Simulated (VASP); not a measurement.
Runs of VASP 6.6.1 on Cu5C2. The cell holds a slab with vacuum, 7 atoms: a = 2.556 Å, b = 2.556 Å, c = 24.948 Å, α = 90.00°, β = 90.00°, γ = 120.00°. The cell was built by a generator and needn't be a form met in nature.

```tsv
level	gap on the mesh (eV)	largest force (eV/Å)
rev-vdW-DF2	none	0.10
vdW-DF	none	0.29
vdW-DF2	none	(a)
optB86b-vdW	none	0.12
optB88-vdW	none	(b)
```

Alike in all rows: task single point; potentials or basis VASP PAW PBE potentials, release 64 (Cu, C); no spin polarisation; cell as given; k mesh 12 × 12 × 1; cutoff (eV) 520; smearing fermi-dirac 0.05 eV.

**Question.** Estimate the missing entries.

**Answer.** (a) 0.48; (b) 0.04.

Caveats: the PAW data sets were made with another functional, which shifts forces and pressure a little.

A gap of «none» marks a metal or a gap under the smearing width.

Cost: 5 timed runs behind this (inputs of 7 atoms) needed 5.1 to 5.7 min of wall time each (median 5.4 min), on one MPI rank of Intel Xeon Platinum 8559C (Emerald Rapids). The hosts were shared with other jobs.
